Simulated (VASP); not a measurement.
Method: PBE GGA, VASP's PBE PAW potentials (set 64) (plane waves; VASP).

VASP ran on this input.

File KPOINTS:
```
Automatic mesh
0
Gamma
4 7 4
0 0 0
```

INCAR:
```
SYSTEM = Cl
PREC = Accurate; ENCUT = 300; LREAL = .False.
LASPH = .True.
EDIFF = 1E-6; NELM = 100; ALGO = Normal
ISMEAR = 0; SIGMA = 0.02
GGA = PE
ISIF = 2
LWAVE = .False.; LCHARG = .False.
```

POSCAR:
```
Cl
7.6816660
  0.5832068200  -0.8123237850   0.0000000000
  0.2916034100   0.4061618925   0.0000000000
  0.0000000000   0.0000000000   1.0752875743
Cl
8
Direct
  0.4385000000   0.8770000000   0.8970000000
  0.9385000000   0.8770000000   0.8970000000
  0.3115000000   0.6230000000   0.3970000000
  0.8115000000   0.6230000000   0.3970000000
  0.1885000000   0.3770000000   0.6030000000
  0.6885000000   0.3770000000   0.6030000000
  0.0615000000   0.1230000000   0.1030000000
  0.5615000000   0.1230000000   0.1030000000
```

POTCAR, in this order: Cl (PBE.64 set). Program: vasp_std.

Gaps are read on the run's mesh, which can miss a band edge.

**Question.** Predict the energy per atom (σ→0), largest force, band gap (on the k-mesh).

**Answer.** 
* **energy per atom (σ→0)**: -1824 meV/atom
* **band gap (on the k-mesh)**: 2.44 eV
* **largest force**: 0.01151 Ry/bohr

**OSZICAR**
```
...
DAV:   7    -0.146206941464E+02    0.22422E+00   -0.11479E+00  3335   0.531E+00    0.119E+00
DAV:   8    -0.145949186844E+02    0.25775E-01   -0.14421E-01  3050   0.205E+00    0.558E-01
DAV:   9    -0.145952942561E+02   -0.37557E-03   -0.40325E-03  3133   0.330E-01    0.965E-02
DAV:  10    -0.145955280891E+02   -0.23383E-03   -0.29785E-04  3720   0.934E-02    0.803E-02
DAV:  11    -0.145955529802E+02   -0.24891E-04   -0.75573E-05  3158   0.427E-02    0.119E-02
DAV:  12    -0.145955587870E+02   -0.58069E-05   -0.11629E-05  3411   0.174E-02    0.879E-03
DAV:  13    -0.145955596450E+02   -0.85798E-06   -0.16636E-06  1945   0.752E-03
   1 F= -.14595560E+02 E0= -.14595560E+02  d E =-.462220E-17
```

The structure is a typed Cl crystal. The cell was not relaxed at this level. The run is one of a series of settings (here a 2×1×1 supercell of the base run's cell, with the Γ-centred mesh cut from 7×7×4 to 4×7×4 to match), some of them coarse on purpose.
